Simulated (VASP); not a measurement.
Runs of VASP 6.6.1 on Ni5C2. The cell holds a slab with vacuum, 7 atoms: a = 2.492 Å, b = 2.492 Å, c = 23.186 Å, α = 90.00°, β = 90.00°, γ = 120.00°. The cell was built by a generator and needn't be a form met in nature.

```tsv
level	gap on the mesh (eV)	moment (μB)	largest force (eV/Å)
vdW-DF	none	2.84	0.49
rev-vdW-DF2	none	2.89	0.43
vdW-DF2	none	2.67	(b)
optB88-vdW	none	2.79	0.49
optB86b-vdW	none	(a)	0.43
```

Alike in all rows: task single point; potentials or basis VASP PAW PBE potentials, release 64 (Ni, C); spin collinear, ferromagnetic start; cell as given; k mesh 12 × 12 × 1; cutoff (eV) 520; smearing fermi-dirac 0.05 eV.

Question: Estimate the missing entries.

Answer: (a) 2.92; (b) 0.63.

Caveats: the PAW data sets were made with another functional, which shifts forces and pressure a little.

A gap of «none» marks a metal or a gap under the smearing width.

Timing: 5 timed runs behind this (inputs of 7 atoms) needed 9.7 to 14 min of wall time each (median 11 min), on one MPI rank of Intel Xeon 6975P-C (Granite Rapids). The hosts were shared with other jobs.
